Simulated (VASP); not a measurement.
These are PBE GGA, VASP's PBE PAW potentials (set 64) (plane waves; VASP) values and carry that method's errors.

Input for VASP

### INCAR
```
SYSTEM = PbI2
PREC = Accurate
ENCUT = 400
EDIFF = 1E-7
NELM = 100
ALGO = Normal
LREAL = .FALSE.
LASPH = .TRUE.
ISMEAR = 0
SIGMA = 0.01
GGA = PE
LMAXMIX = 4
LWAVE = .FALSE.
LCHARG = .FALSE.
LOPTICS = .TRUE.
NBANDS = 54
NEDOS = 1001
CSHIFT = 0.1
```

File KPOINTS:
```
Automatic mesh
0
Gamma
7 7 4
0 0 0
```

**POSCAR**
```
PbI2
1
    2.3392206348    -4.0516491602     0.0000000000
    2.3392206348     4.0516491602     0.0000000000
    0.0000000000     0.0000000000     7.6708364372
Pb I
1 2
Direct
  0.0000000000   0.0000000000   0.0000000000
  0.3333330000   0.6666670000   0.2424428364
  0.6666670000   0.3333330000   0.7575571636
```

POTCAR, in this order: Pb_d I (PBE.64 set). Program: vasp_std.

The dielectric response may not be converged in the k-mesh; for small gaps it tends to come out too large. Without a dispersion term in the relaxation, distances and binding between the weakly bound layers, chains or molecules are unreliable, and so is what depends on them.

**Question.** Predict the energy per atom (σ→0).

**Answer.** 
The energy per atom (σ→0) is -2.874 eV/atom.

### OSZICAR
```
...
DAV:   9    -0.862116408259E+01    0.38224E-03   -0.20444E-03  4392   0.163E-01    0.803E-02
DAV:  10    -0.862127272864E+01   -0.10865E-03   -0.23134E-04  3588   0.372E-02    0.317E-02
DAV:  11    -0.862129295093E+01   -0.20222E-04   -0.46080E-05  3776   0.191E-02    0.174E-02
DAV:  12    -0.862129196763E+01    0.98330E-06   -0.49280E-06  3602   0.674E-03    0.668E-03
DAV:  13    -0.862129249932E+01   -0.53169E-06   -0.10146E-06  3520   0.277E-03    0.105E-03
DAV:  14    -0.862129250573E+01   -0.64115E-08   -0.63918E-08  3726   0.842E-04
   1 F= -.86212925E+01 E0= -.86212925E+01  d E =-.906058E-23
 imaginary and real dielectric function
```

The compound is PbI2 in the 1T layered structure. It was relaxed first, which changed the volume by +16 %.
